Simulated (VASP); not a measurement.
Method: AM05 GGA, VASP's PBE PAW potentials (set 64) (plane waves; VASP).

Input for VASP

KPOINTS:
```
k-points along high-symmetry lines
10
Line-mode
Reciprocal
  0.000000   0.000000   0.000000 ! GAMMA
  0.500000  -0.000000   0.000000 ! M

  0.500000  -0.000000   0.000000 ! M
  0.333333   0.333333   0.000000 ! K

  0.333333   0.333333   0.000000 ! K
  0.000000   0.000000   0.000000 ! GAMMA

  0.000000   0.000000   0.000000 ! GAMMA
  0.000000   0.000000   0.500000 ! A

  0.000000   0.000000   0.500000 ! A
  0.500000  -0.000000   0.500000 ! L

  0.500000  -0.000000   0.500000 ! L
  0.333333   0.333333   0.500000 ! H

  0.333333   0.333333   0.500000 ! H
  0.000000   0.000000   0.500000 ! A

  0.500000  -0.000000   0.500000 ! L
  0.500000  -0.000000   0.000000 ! M

  0.333333   0.333333   0.500000 ! H
  0.333333   0.333333   0.000000 ! K
```

File POSCAR:
```
TiS2
1
    1.6751069443    -2.9013706889     0.0000000000
    1.6751069443     2.9013706889     0.0000000000
    0.0000000000     0.0000000000     6.2112858746
Ti S
1 2
Direct
  0.0000000000   0.0000000000   0.0000000000
  0.3333330000   0.6666670000   0.2294152311
  0.6666670000   0.3333330000   0.7705847689
```

### INCAR
```
! general
SYSTEM  = TiS2
PREC    = Accurate
ENCUT   = 520
LREAL   = F
LASPH   = T   ! aspherical one-centre terms
ICHARG  = 11

! electronic loop
EDIFF   = 1E-7   ! SCF stop (eV)
NELM    = 100   ! most electronic steps
ALGO    = Normal   ! blocked Davidson
LMAXMIX = 4   ! l cut-off of mixed one-centre charges

! smearing
ISMEAR  = 0
SIGMA   = 0.05

! functional
GGA     = AM   ! AM05

! output
LWAVE   = F
LCHARG  = F
LORBIT  = 11   ! lm-projected
```

POTCAR, in this order: Ti_sv S (PBE.64 set). Program: vasp_std. Read from the step before: CHGCAR.

The run wrote:

File OSZICAR:
```
       N       E                     dE             d eps       ncg     rms          rms(c)
DAV:   1     0.200678034192E+03    0.20068E+03   -0.12131E+04  2880   0.151E+03
DAV:   2    -0.127579476537E+01   -0.20195E+03   -0.20013E+03  3344   0.378E+02
DAV:   3    -0.190425477265E+02   -0.17767E+02   -0.17211E+02  4824   0.104E+02
DAV:   4    -0.195421310420E+02   -0.49958E+00   -0.49556E+00  3432   0.171E+01
DAV:   5    -0.195675317611E+02   -0.25401E-01   -0.25359E-01  4544   0.310E+00
DAV:   6    -0.195678160353E+02   -0.28427E-03   -0.28426E-03  3688   0.308E-01
DAV:   7    -0.195678230845E+02   -0.70493E-05   -0.70501E-05  4664   0.431E-02
DAV:   8    -0.195678231774E+02   -0.92905E-07   -0.92656E-07  3816   0.457E-03
   1 F= -.19567823E+02 E0= -.19563564E+02  d E =-.851767E-02
```

File OUTCAR:
```
 val. band max:        4.9639478111   @ k =   0.0000   0.0000   0.3889

 cond. band min:       4.9666268954   @ k =   0.4630   0.0741   0.5000



 k-point     1 :       0.0000    0.0000    0.0000
  band No.  band energies     occupation
      1     -52.3873      2.00000
      2     -28.8075      2.00000
      3     -28.7381      2.00000
      4     -28.7381      2.00000
      5      -8.9140      2.00000
      6      -7.4682      2.00000
      7      -0.3757      2.00000
      8       2.0964      2.00000
      9       2.0964      2.00000
     10       4.1588      2.00000
     11       5.0134      0.17928
     12       5.0134      0.17921
     13       5.3227      0.00000
     14       5.3227      0.00000
     15       5.6718      0.00000
     16       8.5756      0.00000

 k-point     2 :       0.0556    0.0000    0.0000
  band No.  band energies     occupation
      1     -52.3868      2.00000
      2     -28.8065      2.00000
      3     -28.7430      2.00000
      4     -28.7392      2.00000
      5      -8.8747      2.00000
      6      -7.4561      2.00000
      7      -0.3292      2.00000
      8       1.9908      2.00000
      9       2.1105      2.00000
     10       4.2195      2.00000
     11       4.5795      2.00000
     12       4.7360      2.00000
     13       5.4586      0.00000
     14       5.5901      0.00000
     15       5.7811      0.00000
     16       8.4445      0.00000

 k-point     3 :       0.1111    0.0000    0.0000
  band No.  band energies     occupation
      1     -52.3854      2.00000
      2     -28.8037      2.00000
      3     -28.7571      2.00000
      4     -28.7424      2.00000
      5      -8.7590      2.00000
      6      -7.4211      2.00000
      7      -0.1921      2.00000
      8       1.7334      2.00000
      9       2.1489      2.00000
     10       3.8567      2.00000
     11       4.3220      2.00000
     12       4.3662      2.00000
     13       5.4458      0.00000
     14       5.9256      0.00000
...
```

The density is held fixed in this step, so its total energy and stress have no physical meaning. Without a dispersion term in the relaxation, distances and binding between the weakly bound layers, chains or molecules are unreliable, and so is what depends on them.

The compound is TiS2 in the 1T layered structure. It was relaxed first, which changed the volume by +5 %.
